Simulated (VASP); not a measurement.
Calculation: PBE GGA, VASP's PBE PAW potentials (set 64) (plane waves; VASP 6.6.1).

The input files of a VASP run:

INCAR:
```
SYSTEM = TiN
PREC = Accurate
ENCUT = 520
EDIFF = 1E-6
NELM = 100
ALGO = Normal
LREAL = .FALSE.
LASPH = .TRUE.
ISMEAR = 1
SIGMA = 0.1
GGA = PE
LMAXMIX = 4
LWAVE = .FALSE.
LCHARG = .FALSE.
ISIF = 2
```

File POSCAR:
```
TiN
1.0
  0.0000000000   2.1624000000   2.1624000000
  2.1624000000   0.0000000000   2.1624000000
  2.1624000000   2.1624000000   0.0000000000
Ti N
1 1
Cart
  0.0000000000   0.0000000000   0.0000000000
  2.1624000000   2.1624000000   2.1624000000
```

File KPOINTS:
```
Automatic mesh
0
Gamma
10 10 10
0 0 0
```

POTCAR, in this order: Ti_sv N (PBE.64 set). Program: vasp_std.

Gaps are read on the run's mesh, which can miss a band edge.

Problem. What does the run give for the energy per atom (σ→0), pressure, band gap (on the k-mesh)?

Solution. 
- energy per atom (σ→0): -9.797 eV/atom
- band gap (on the k-mesh): none (metal, semimetal or under 0.01 eV)
- pressure: -13.08 GPa

File OSZICAR:
```
...
DAV:   9    -0.196020043664E+02    0.11380E+00   -0.30395E-01  1288   0.792E+00    0.111E+00
DAV:  10    -0.195960589934E+02    0.59454E-02   -0.81598E-02  1296   0.405E+00    0.441E-01
DAV:  11    -0.195950782285E+02    0.98076E-03   -0.64529E-03  1308   0.102E+00    0.140E-01
DAV:  12    -0.195949915184E+02    0.86710E-04   -0.12730E-03  1520   0.536E-01    0.507E-02
DAV:  13    -0.195949622635E+02    0.29255E-04   -0.25116E-04  1424   0.215E-01    0.166E-02
DAV:  14    -0.195949609700E+02    0.12935E-05   -0.13703E-05  1332   0.465E-02    0.328E-03
DAV:  15    -0.195949607645E+02    0.20546E-06   -0.93161E-07   832   0.122E-02
   1 F= -.19594961E+02 E0= -.19594553E+02  d E =-.122463E-02
```

The compound is TiN in the rock salt structure. The cell was not relaxed at this level. The run is one of a series of settings (KPOINTS 10×10×10 Γ-centred mesh against the base run), some of them coarse on purpose. The electron count is odd and the run is not spin-polarised, which forces a metal.
